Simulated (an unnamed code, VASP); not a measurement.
# Cu (generalised stacking fault on (111) of Cu): VASP beside the unnamed code, part 2 of 2

One calculation is typed for both programs; each brings its own data sets. How far apart do they land? The cell is taken from a series of runs on this material, whose earlier steps may have relaxed, scaled, displaced or heated it; both programs get it as it stands.

VASP 6.6.1 and the unnamed code.

So far. Step 2 (VASP: single point, r2SCAN): The run ends at a pressure of -5.53 GPa, with forces up to 0.027 eV/Å.

### Step 3. The unnamed code: single point, r2SCAN

Level of this step: the unnamed code beside VASP: Kohn-Sham DFT, plane waves, r2SCAN (unnamed code).

The unnamed code runs on its default PAW (the set named soft_2) files.

The same cell, functional, mesh and smearing now go to the unnamed code, which takes its cutoff from its data sets.

input.yaml reads:

```yaml
crystal:
  lattice:
    - [2.57034, 0.0, 0.0]
    - [-1.28516, 2.22598, 0.0]
    - [1.28517, -0.74199, 25.18402]
  atoms:
    - { symbol: Cu, position: [0.93382, 0.06618, 0.19854] }
    - { symbol: Cu, position: [0.23938, 0.76062, 0.28187] }
    - { symbol: Cu, position: [0.54494, 0.45506, 0.36521] }
    - { symbol: Cu, position: [0.85048, 0.14952, 0.44854] }
    - { symbol: Cu, position: [0.15604, 0.84396, 0.53187] }
    - { symbol: Cu, position: [0.4616, 0.5384, 0.61521] }
    - { symbol: Cu, position: [0.76716, 0.23284, 0.69854] }
    - { symbol: Cu, position: [0.0727, 0.9273, 0.78187] }
    - { symbol: Cu, position: [0.37826, 0.62174, 0.86521] }
    - { symbol: Cu, position: [0.68382, 0.31618, 0.94854] }
    - { symbol: Cu, position: [0.98938, 0.01062, 0.03187] }
    - { symbol: Cu, position: [0.29494, 0.70506, 0.11521] }
kpoints:
  mp_grid: { grid: [12, 12, 1] }
hamiltonian:
  xc: r2scan
scf:
  occupations: { method: fermi_dirac, width: 0.1 }
output:
  forces: true
```

Launch:

```
$ dft run input.yaml --threads 5 --pin off --max-ram 76800MiB --backend cuda --events-out ev --progress --plain --runs-dir out
```

Numbers of over 12 decimals in the logs are rounded to 6 here.

The log of the run:

```text
Warning: at least one further symmetry operation maps every atom of the structure, as the run holds it, onto an atom to within 2.00e-5 (fractional), and is not used: to satisfy it, and what else the atoms miss by up to 2.00e-5, twice crystal.symmetry.tolerance (1.0e-5), an atom would have to move by the tolerance or more, and atoms are only ever moved by less. The run uses 2 unitary operations. The run imposes no operation that its atoms and lattice do not hold. Figures that only the operations left out would make equal are not made equal, and some can differ by far more than the structure misses those operations by: [rest of the remark cut]
Engine: dft, x86_64-unknown-linux-gnu
Pseudopotentials: kind: paw
Pseudopotential: Cu, paw, valence charge 19, recommended cutoff 500 eV (meta_gga), Cu.paw
Functional definition: r2SCAN
  parameter k0 = 0.174
  parameter k1 = 0.065
  parameter a1 = 4.9479
  exchange = r2scan_x(k0 = k0, k1 = k1, a1 = a1)
  correlation = r2scan_c
device memory: the entry about to start is reckoned to put 6.4 GiB on a device that reports 57.2 GiB free
GPU FFT provider: cuFFT
GPU libraries: cuBLAS 13.8.2, cuFFT 12.4.0, cuSOLVER 12.3.4
Crystal: 12 atoms, lattice volume = 144.091 Å³
Basis set: ecut = 500 eV, 3691 PW (Γ), exchange–correlation on 80×80×768 points (64 copies of the dense FFT grid, shifted against one another)
Bands: 127, of which v1, the nominal top of the filled ones, is band 114 counted from 1 (113 counted from 0)
Symmetry: 2 space group operations
Space group: Cm (ITA 8), of the structure as read, at distance tolerance 5.2e-5 Å
k-points: 43 of 144 (time reversal used)
Non-local potential: Cu, projectors of the file, l = 0: 3, l = 1: 2, l = 2: 3, l = 3: 1
PAW form: soft (Blöchl's): semilocal exchange-correlation on the pseudo side does not see the compensation charge
PAW frozen core: Cu, regenerated for the run's functional (the file was generated under x = pbe(κ = 0.804, μ = 0.219515), c = pbe(β = 0.066725))
PAW one-centre angular grid: Cu, 590 points (default); XC on 160 Gauss nodes
Initial density: superposition of atomic densities (neutral atoms: chi_scale 0, normalization atom), corrected by the library's trained network
Initial wavefunctions: pseudopotential atomic-orbital guess
GPU buffer pool allocated for 76800 grid points (all kernels)
GPU transforms: local potential and band sums: pruned to the plane-wave sphere, on 20×20×192
Functional: x = r2scan, c = r2scan; τ floored in thin density (d = 2e-4 eV/Å³)
SCF iter   1: F=—  HF=-79574.942340 eV  |F-HF|=—  |Δ(HF+E_count)|=         —  Δρ=4.01e-2  dr2=1.29e0  dr2_τ=1.06e-2  ethr=1.77e-3  ⟨swp⟩=3.9  Hψ=15765  notcnv=0  defer=61
preconditioner: auto → Kerker (q_TF=auto, 2.945 Å⁻¹)  [metal: Δε(μ)=0.035 eV  Ē_g=8.106 eV  σ=0.100 eV  W_gap=0.09  n_scr=64 (ndim 8)  ℏωp=35.5 eV  f_vac=0.000  D(μ)=3.93/eV (n_scr^D=16)]
SCF iter   2: F=—  HF=-79574.810985 eV  |F-HF|=—  |Δ(HF+E_count)|=   1.31e-1  Δρ=1.22e-2  dr2=8.25e-2  dr2_τ=1.46e-2  ethr=5.64e-4  ⟨swp⟩=2.0  Hψ=9643  notcnv=0  defer=125
SCF iter   3: F=—  HF=-79574.734946 eV  |F-HF|=—  |Δ(HF+E_count)|=   7.60e-2  Δρ=9.17e-3  dr2=8.51e-2  dr2_τ=5.19e-4  ethr=3.62e-5  ⟨swp⟩=2.0  Hψ=10672  notcnv=0  defer=125
SCF iter   4: F=—  HF=-79574.713908 eV  |F-HF|=—  |Δ(HF+E_count)|=   2.10e-2  Δρ=1.61e-3  dr2=3.42e-3  dr2_τ=1.46e-4  ethr=3.62e-5  ⟨swp⟩=1.4  Hψ=6420  notcnv=0  defer=124
SCF iter   5: F=—  HF=-79574.719505 eV  |F-HF|=—  |Δ(HF+E_count)|=   5.60e-3  Δρ=2.88e-3  dr2=1.54e-2  dr2_τ=4.63e-5  ethr=1.50e-6  ⟨swp⟩=2.0  Hψ=10325  notcnv=0  defer=124
SCF iter   6: F=—  HF=-79574.720836 eV  |F-HF|=—  |Δ(HF+E_count)|=   1.33e-3  Δρ=8.99e-4  dr2=2.04e-3  dr2_τ=5.54e-6  ethr=1.50e-6  ⟨swp⟩=2.0  Hψ=8004  notcnv=0  defer=124
SCF iter   7: F=—  HF=-79574.723448 eV  |F-HF|=—  |Δ(HF+E_count)|=   2.61e-3  Δρ=2.05e-4  dr2=1.36e-4  dr2_τ=3.76e-7  ethr=8.95e-7  ⟨swp⟩=1.6  Hψ=5468  notcnv=0  defer=124
SCF iter   8: F=—  HF=-79574.713325 eV  |F-HF|=—  |Δ(HF+E_count)|=   1.01e-2  Δρ=9.66e-5  dr2=7.93e-5  dr2_τ=1.39e-7  ethr=5.95e-8  ⟨swp⟩=1.4  Hψ=6454  notcnv=0  defer=124
SCF iter   9: F=—  HF=-79574.715374 eV  |F-HF|=—  |Δ(HF+E_count)|=   2.05e-3  Δρ=4.05e-5  dr2=3.74e-6  dr2_τ=3.22e-8  ethr=3.48e-8  ⟨swp⟩=1.0  Hψ=5351  notcnv=0  defer=124
SCF iter  10: F=—  HF=-79574.715375 eV  |F-HF|=—  |Δ(HF+E_count)|=   9.62e-7  Δρ=1.99e-5  dr2=7.96e-7  dr2_τ=8.57e-9  ethr=1.64e-9  ⟨swp⟩=2.1  Hψ=7534  notcnv=0  defer=124
SCF iter  11: F=—  HF=-79574.715375 eV  |F-HF|=—  |Δ(HF+E_count)|=   5.74e-7  Δρ=1.93e-5  dr2=6.56e-7  dr2_τ=1.83e-9  ethr=3.49e-10  ⟨swp⟩=2.0  Hψ=8197  notcnv=0  defer=124
SCF iter  12: F=—  HF=-79574.715375 eV  |F-HF|=—  |Δ(HF+E_count)|=   3.11e-8  Δρ=8.15e-6  dr2=1.94e-7  dr2_τ=6.27e-10  ethr=2.88e-10  ⟨swp⟩=2.0  Hψ=7604  notcnv=0  defer=124
SCF iter  13: F=-79574.715375 eV  HF=-79574.715375 eV  |F-HF|=1.77e-8  |Δ(HF+E_count)|=   3.39e-9  Δρ=2.29e-6  dr2=2.33e-8  dr2_τ=1.08e-10  ethr=4.39e-11  ⟨swp⟩=3.0  Hψ=14013  notcnv=0
SCF 1 converged in 13 iterations: F = -79574.715375 eV  dr2 = 2.33e-8
  greatest PAW one-centre occupation: 1.000 electrons in one spin orbital (limit 2), on the Cu atom at site 11 (counted from 0), in its partial waves of l = 0
SCF converged after 13 iterations
Free energy (F): -79574.715375 eV
Harris-Foulkes:  -79574.715375 eV  (|F-HF|=1.77e-8)
Internal energy: -79574.578712 eV  (E = F + TS)
E sigma→0 (E₀):  -79574.647044 eV
Entropy (-TS):   -0.136663 eV (-11.389 meV/atom)
Fermi energy:    16.157729 eV
--- Per-component energies (eV) ---
  E_band       = -4704.707966
  E_kinetic    = 3592.940617
  E_local      = -49098.726759  (includes V_loc(G=0)·N_el)
  E_nonlocal   = 4750.208953
  E_hartree    = 21669.983948
  E_xc         = -1001.750064
  E_vxc        = -1490.134611  (∫ρ·V_xc dr)
  E_paw        = -20144.158715  (= ΣΔE_a)
  E_vpaw       = -5906.142054  (= ΣTr[D̂ρ^β])
  E_aug_tail   = 0.001684  (compensation charges beyond the density's cutoff)
  E_vtau       = 107.185032  (kinetic-family band-sum trace: ∫τ·v_τ [+ j·A + Jᵃ·Aᵃ] dr)
  E_ewald      = -39339.465082
  E_core_change = -3.613296  (= ΣΔE_core)
  E_smearing   = -0.136663  (= −TS)
  E_closure    = -0.000000  (closes the sum)
  Σ components = -79574.715375   (vs F -79574.715375, Δ=0.00e0)
--- Forces (eV/Å), atoms counted from 1 ---
  atom   1  Cu     0.00265693    -0.00153399     0.02769012
  atom   2  Cu    -0.00082975     0.00047906     0.01995788
  atom   3  Cu     0.00005903    -0.00003408    -0.00444604
  atom   4  Cu    -0.00003062     0.00001768    -0.00306264
  atom   5  Cu     0.00004836    -0.00002792     0.00085829
  atom   6  Cu     0.00005955    -0.00003438     0.00020985
  atom   7  Cu    -0.00012143     0.00007011    -0.00101329
  atom   8  Cu     0.00002155    -0.00001244     0.00074870
  atom   9  Cu     0.00007750    -0.00004474     0.00226018
  atom  10  Cu    -0.00012212     0.00007051     0.00364210
  atom  11  Cu     0.00084695    -0.00048899    -0.01834390
  atom  12  Cu    -0.00266596     0.00153920    -0.02850120
  max |Σ_I F_I| component: 3.99e-8 eV/Å
```

Run time: 5.2 s. Hardware: 1 × NVIDIA H100 80GB HBM3 with 5 threads of AMD EPYC 7R13 (Zen 3), shared host; peak memory 1 GiB.

### Step 4. Comparison

Known differences besides the potentials themselves: VASP keeps PBE cores, the unnamed code makes them for the functional; the data sets hold 228 valence electrons in the unnamed code (on its default PAW (the set named soft_2) files) and 132 in VASP; the cutoff is 500 eV in the unnamed code and 580 eV in VASP. Total energies have different zeros and are not compared.

The largest component of a force difference here is 3 meV/Å. VASP's last cycles still show a density residual of 3e-03, so its state may not be settled.

### Step 5. Outcome

```json
{
  "r.m.s. force difference (single point, r2SCAN)": "0.93 meV/Å"
}
```

In words: The r.m.s. force difference is 0.93 meV/Å (single point, r2SCAN), within the 12 meV/Å picked in this series as the mark of a large difference. The data sets hold unlike numbers of valence electrons (228 in the unnamed code and 132 in VASP), so part of the differences may come from the potentials. Such differences can come from data sets, numerical settings and the points named under the comparisons, not from the functional's error against experiment.

[Lines on the potential files, build, host, timing and source positions are cut from VASP's logs without a mark.]

[Logs are printed without paths, hosts, clocks, repeated set-up lines and the standing remarks that a program may print on its own settings, such as how far it seeks lower states.]

[Hosts, paths, dates, database ids (printed as entryN), source tags and the programs' standing remarks are cut or masked in the printed files.]

[VASP runs that did not converge can be left out without a line of their own.]
